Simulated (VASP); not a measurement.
# BaH2 (Pnnm) in VASP: single point with PBEsol

Aim: the single point of BaH2 with PBEsol.

All numbers are computed with VASP 6.6.1; they aren't measurements. Logs are shortened: lines on timing, memory, paths and dates and some standing lists are left out, and cuts for length are marked.

### Step 1. The cell of the first run

It takes space group Pnnm (No. 58, orthorhombic). Conventional cell: a = 5.768 Å, b = 5.768 Å, c = 4.349 Å, α = 90.00°, β = 90.00°, γ = 90.00°. Ba (site symmetry 2/m) has 6 H at 2.60 to 2.63 Å within 3.4 Å. H (site symmetry m) has 3 Ba at 2.60 to 2.63 Å and 1 H at 2.97 Å within 3.4 Å.

### Step 2. Single point, PBEsol (mode frozen in, largest shift 0.14 Å)

INCAR

```
SYSTEM = BaH2
ALGO = Normal ; EDIFF = 1E-6
ENCUT = 520 ; GGA = PS
ISIF = 2 ; ISMEAR = 0
LASPH = .TRUE. ; LCHARG = .TRUE.
LELF = .TRUE. ; LREAL = .FALSE.
LVHAR = .TRUE. ; LWAVE = .FALSE.
NBANDS = 21 ; NELM = 80
PREC = Accurate ; SIGMA = 0.02
```

KPOINTS

```
k-points
0
G
  4 4 6
  0 0 0
```

POSCAR

```
BaH2
1.0
    5.7680838201      0.0000000000      0.0000000000
    0.0000000000      5.7680838201      0.0000000000
    0.0000000000      0.0000000000      4.3488321063
Ba H
2 4
Direct
    0.0000000000      0.0000000000      0.0000000000
    0.5000000000      0.5000000000      0.5000000000
    0.3014892305      0.3358143036      0.0000000000
    0.6985107695      0.6641856964      0.0000000000
    0.8014892305      0.1641856964      0.5000000000
    0.1985107695      0.8358143036      0.5000000000
```

Potentials or basis: VASP PAW PBE potentials, release 64 (Ba_sv, H).

Command:

```sh
$ cat potpaw_PBE.64/Ba_sv/POTCAR potpaw_PBE.64/H/POTCAR > POTCAR
$ mpirun -np 1 vasp_std > vasp.out
```

OUTCAR:

```text
SYSTEM = BaH2
   EDIFF = 1E-6
   ENCUT = 520
   GGA = PS
   ISIF = 2
   ISMEAR = 0
   LASPH = .TRUE.
   LREAL = .FALSE.
   NELM = 80
   PREC = Accurate

 ion  position               nearest neighbor table
   1  0.000  0.000  0.000-   3 2.60   4 2.60   5 2.63   6 2.63   5 2.63   6 2.63   2 4.62   2 4.62
                             2 4.62   2 4.62   2 4.62   2 4.62   2 4.62   2 4.62
   2  0.500  0.500  0.500-   5 2.60   6 2.60   3 2.63   4 2.63   3 2.63   4 2.63   1 4.62   1 4.62
                             1 4.62   1 4.62   1 4.62   1 4.62   1 4.62   1 4.62
   3  0.301  0.336  0.000-   1 2.60   2 2.63   2 2.63
   4  0.699  0.664  0.000-   1 2.60   2 2.63   2 2.63
   5  0.801  0.164  0.500-   2 2.60   1 2.63   1 2.63
   6  0.199  0.836  0.500-   2 2.60   1 2.63   1 2.63

  LATTYP: Found a simple tetragonal cell.
 ALAT       =     5.7680838201
 C/A-ratio  =     0.7539474533

  Lattice vectors:

 A1 = (   5.7680838201,   0.0000000000,   0.0000000000)
 A2 = (   0.0000000000,   5.7680838201,   0.0000000000)
 A3 = (   0.0000000000,   0.0000000000,   4.3488321063)

Analysis of symmetry for initial positions (statically):
=====================================================================
 Subroutine PRICEL returns:
 Original cell was already a primitive cell.

 Routine SETGRP: Setting up the symmetry group for a
 simple tetragonal supercell.

 Subroutine GETGRP returns: Found  8 space group operations
 (whereof  4 operations were pure point group operations)
 out of a pool of 16 trial point group operations.

The static configuration has the point symmetry C_2h.
 The point group associated with its full space group is D_2h.

Analysis of symmetry for dynamics (positions and initial velocities):
=====================================================================
 Subroutine PRICEL returns:
 Original cell was already a primitive cell.

 Routine SETGRP: Setting up the symmetry group for a
 simple tetragonal supercell.

 Subroutine GETGRP returns: Found  8 space group operations
 (whereof  4 operations were pure point group operations)
 out of a pool of 16 trial point group operations.

The dynamic configuration has the point symmetry C_2h.
 The point group associated with its full space group is D_2h.

 Subroutine INISYM returns: Found  8 space group operations
 (whereof  4 operations are pure point group operations),
 and found     1 'primitive' translations

----------------------------------------------------------------------------------------

                                     Primitive cell

  volume of cell :     144.6891

  direct lattice vectors                    reciprocal lattice vectors
     5.768083820  0.000000000  0.000000000     0.173367800  0.000000000  0.000000000
     0.000000000  5.768083820  0.000000000     0.000000000  0.173367800  0.000000000
     0.000000000  0.000000000  4.348832106     0.000000000  0.000000000  0.229946794

  length of vectors
     5.768083820  5.768083820  4.348832106     0.173367800  0.173367800  0.229946794

  position of ions in fractional coordinates (direct lattice)
     0.000000000  0.000000000  0.000000000
     0.500000000  0.500000000  0.500000000
     0.301489231  0.335814304  0.000000000
     0.698510769  0.664185696  0.000000000
     0.801489231  0.164185696  0.500000000
     0.198510769  0.835814304  0.500000000

  ion indices of the primitive-cell ions
   primitive index   ion index
                 1           1
                 2           2
                 3           3
                 4           4
                 5           5
                 6           6

----------------------------------------------------------------------------------------

 KPOINTS: k-points

Automatic generation of k-mesh.
 Grid dimensions read from file:
 generate k-points for:    4    4    6

 Generating k-lattice:

  Cartesian coordinates                     Fractional coordinates (reciprocal lattice)
     0.043341950  0.000000000  0.000000000     0.250000000  0.000000000  0.000000000
     0.000000000  0.043341950  0.000000000     0.000000000  0.250000000  0.000000000
     0.000000000  0.000000000  0.038324466     0.000000000  0.000000000  0.166666667

  Length of vectors
     0.043341950  0.043341950  0.038324466

  Shift w.r.t. Gamma in fractional coordinates (k-lattice)
     0.000000000  0.000000000  0.000000000

 Subroutine IBZKPT returns following result:
 ===========================================

 Found     36 irreducible k-points:

 Following reciprocal coordinates:
            Coordinates               Weight
  0.000000  0.000000  0.000000      1.000000
  0.250000  0.000000  0.000000      2.000000
  0.000000  0.250000  0.000000      2.000000
  0.500000  0.000000  0.000000      1.000000
  0.000000  0.500000  0.000000      1.000000
  0.250000  0.250000  0.000000      4.000000
[... 16 lines left out ...]
  0.000000  0.500000  0.333333      2.000000
  0.250000  0.250000  0.333333      8.000000
 [... further k-points ...]
   k-points           NKPTS =     36   k-points in BZ     NKDIM =     36   number of bands    NBANDS=     21
   number of dos      NEDOS =    301   number of ions     NIONS =      6
   total plane-waves  NPLWV =  73728
   dimension x,y,z NGX =    48 NGY =   48 NGZ =   32
   dimension x,y,z NGXF=    96 NGYF=   96 NGZF=   64
   ions per type =               2   4
   NGX,Y,Z   is equivalent  to a cutoff of  13.83, 13.83, 12.23 a.u.
   NGXF,Y,Z  is equivalent  to a cutoff of  27.67, 27.67, 24.47 a.u.
 SYSTEM =  BaH2
   PREC   = accura    normal or accurate (medium, high low for compatibility)
   ISTART =      0    job   : 0-new  1-cont  2-samecut
   ICHARG =      2    charge: 1-file 2-atom 10-const
   ISPIN  =      1    spin polarized calculation?
   LNONCOLLINEAR =      F non collinear calculations
   LSORBIT =      F    spin-orbit coupling
   LASPH  =      T    aspherical Exc in radial PAW
   ENCUT  =  520.0 eV  38.22 Ry    6.18 a.u.  10.72 10.72  8.09*2*pi/ulx,y,z
   NELM   =     80;   NELMIN=  2; NELMDL= -5     # of ELM steps
   EDIFF  = 0.1E-05   stopping-criterion for ELM
   LREAL  =      F    real-space projection
   EDIFFG = 0.1E-04   stopping-criterion for IOM
   NSW    =      0    number of steps for IOM
   IBRION =     -1    ionic relax: 0-MD 1-quasi-New 2-CG
   NFREE  =      0    steps in history (QN), initial steepest desc. (CG)
   ISIF   =      2    stress and relaxation
   ISYM   =      2    0-nonsym 1-usesym 2-fastsym
   POTIM  = 0.5000    time-step for ionic-motion
   TEBEG  =    0.0;   TEEND  =   0.0 temperature during run
   PSTRESS=    0.0 pullay stress
   NELECT =      24.0000    total number of electrons
   NUPDOWN=      -1.0000    fix difference up-down
   EMIN   =  10.00;   EMAX   =-10.00  energy-range for DOS
   EFERMI =   0.00;   METHOD = LEGACY
   ISMEAR =     0;   SIGMA  =   0.02  broadening in eV -4-tet -1-fermi 0-gaus
   EFERMI_NEDOS =   21; number of points for ismear=-14 and -15
   IALGO  =     38    algorithm
   IMIX   =      4    mixing-type and parameters
     AMIX     =   0.40;   BMIX     =  1.00
     AMIX_MAG =   1.60;   BMIX_MAG =  1.00
  volume/ion in A,a.u.               =      24.11       162.74
  Fermi-wavevector in a.u.,A,eV,Ry     =   0.899498  1.699804 11.008417  0.809096
  Thomas-Fermi vector in A             =   2.022339
   LORBIT       =      0    0 simple, 1 ext, 2 COOP (PROOUT), +10 PAW based schemes
   GGA     = PS    functional components
   LHFCALC =     F    Hartree Fock is set to
   AEXX    =    0.0000 exact exchange contribution
   IVDW    =     0    specifies the selected vdW correction
   LEPSILON=     F    determine dielectric tensor
   LRPA    =     F    only Hartree local field effects (RPA)
 non-spin polarized calculation
 Gauss-broadening in eV      SIGMA  =   0.02
  energy-cutoff  :      520.00
  volume of cell :      144.69
 maximum number of plane-waves:      3944
 NGX is ok and might be reduce to    48
   NGX = 21   NGY = 21   NGZ = 17

 number of electron      23.9999996 magnetization

 Free energy of the ion-electron system (eV)
  ---------------------------------------------------
  ext. energy  EPLUGINS =         0.00000000
  ---------------------------------------------------
  free energy    TOTEN  =       -19.31612046 eV

  energy without entropy =      -19.31612046  energy(sigma->0) =      -19.31612046

 E-fermi :  -0.3783     XC(G=0):  -7.3095

 val. band max:       -0.5573373238   @ k =   0.0000   0.0000   0.0000
 cond. band min:       0.9730668304   @ k =   0.0000   0.0000   0.0000
 fundamental gap:      1.5304041542
 Fermi energy:        -0.3782931748

 k-point     1 :       0.0000    0.0000    0.0000
  band No.  band energies     occupation
      1     -27.3131      2.00000
      2     -27.2727      2.00000
      3     -12.7307      2.00000
      4     -12.7211      2.00000
      5     -12.4045      2.00000
      6     -12.4023      2.00000
[... 13 lines left out ...]
     20       5.7307      0.00000
     21       5.8361      0.00000

 k-point     2 :       0.2500    0.0000    0.0000
  band No.  band energies     occupation
      1     -27.3071      2.00000
      2     -27.2785      2.00000
      3     -12.6996      2.00000
      4     -12.6810      2.00000
      5     -12.4606      2.00000
      6     -12.4460      2.00000
[... 13 lines left out ...]
     20       5.4184      0.00000
     21       5.6902      0.00000

 k-point     3 :       0.0000    0.2500    0.0000
  band No.  band energies     occupation
      1     -27.3071      2.00000
      2     -27.2785      2.00000
      3     -12.6917      2.00000
      4     -12.6889      2.00000
      5     -12.4585      2.00000
      6     -12.4492      2.00000
[... 13 lines left out ...]
     20       5.3423      0.00000
     21       5.5864      0.00000
[... 457 lines left out ...]
 k-point    23 :       0.0000    0.5000    0.3333
  band No.  band energies     occupation
      1     -27.2763      2.00000
      2     -27.2763      2.00000
      3     -12.6992      2.00000
      4     -12.6992      2.00000
      5     -12.5434      2.00000
      6     -12.5434      2.00000
[... 13 lines left out ...]
     20       5.1311      0.00000
     21       6.4178      0.00000

 k-point    24 :       0.2500    0.2500    0.3333
  band No.  band energies     occupation
      1     -27.2814      2.00000
      2     -27.2712      2.00000
      3     -12.6665      2.00000
      4     -12.6460      2.00000
      5     -12.6291      2.00000
      6     -12.4982      2.00000
[... 13 lines left out ...]
     20       5.2581      0.00000
     21       6.6527      0.00000

 [... further k-points ...]
[... 5 lines left out ...]
  --------------------------------------------------------------------------------------
  -------------------------------------------------------------------------------------
  Total        0.4337784     -0.0900194      0.3385888      0.0000000      0.0000000      0.0000000
  in kB        4.8033334     -0.9968066      3.7492764      0.0000000      0.0000000      0.0000000
  external PRESSURE =       2.5186011 kB  Pullay stress =       0.0000000 kB

 VOLUME and BASIS-vectors are now :
 -----------------------------------------------------------------------------
  energy-cutoff  :      520.00
  volume of cell :      144.69
      direct lattice vectors                 reciprocal lattice vectors
     5.768083820  0.000000000  0.000000000     0.173367800  0.000000000  0.000000000
     0.000000000  5.768083820  0.000000000     0.000000000  0.173367800  0.000000000
     0.000000000  0.000000000  4.348832106     0.000000000  0.000000000  0.229946794

 POSITION                                       TOTAL-FORCE (eV/Angst)
 -----------------------------------------------------------------------------------
      0.00000      0.00000      0.00000         0.000000      0.000000      0.000000
      2.88404      2.88404      2.17442         0.000000      0.000000      0.000000
      1.73902      1.93701      0.00000        -0.007631      0.010292     -0.000000
      4.02907      3.83108      0.00000         0.007631     -0.010292      0.000000
      4.62306      0.94704      2.17442        -0.007631     -0.010292     -0.000000
      1.14503      4.82105      2.17442         0.007631      0.010292      0.000000
 -----------------------------------------------------------------------------------
    total drift:                               -0.000000     -0.000000     -0.000000

  FREE ENERGIE OF THE ION-ELECTRON SYSTEM (eV)
  ---------------------------------------------------
  free  energy   TOTEN  =       -19.3161204633 eV

  energy  without entropy=      -19.3161204633  energy(sigma->0) =      -19.31612046
```

Run time: 42 s. Hardware: 1 thread of Intel Xeon 6975P-C (Granite Rapids), shared host; peak memory 0.3 GiB.

Results:

```
Free energy            : -19.3161 eV
Pressure               : 0.3 GPa
Largest force          : 0.013 eV/Å
Band gap on the k mesh : 1.53 eV, direct
```

Forces in eV/Å, atoms in the order of the input:
```
Ba   0.000  0.000  0.000
Ba   0.000  0.000  0.000
H   -0.008  0.010  0.000
H    0.008 -0.010  0.000
H   -0.008 -0.010  0.000
H    0.008  0.010  0.000
```

Caveat: the cell differs from its parent crystal (mode frozen in, largest shift 0.14 Å); the PAW data sets were made with another functional, which shifts forces and pressure a little; spin-orbit coupling is left out, which moves the levels of the heavy elements. A k mesh can miss the band edges.
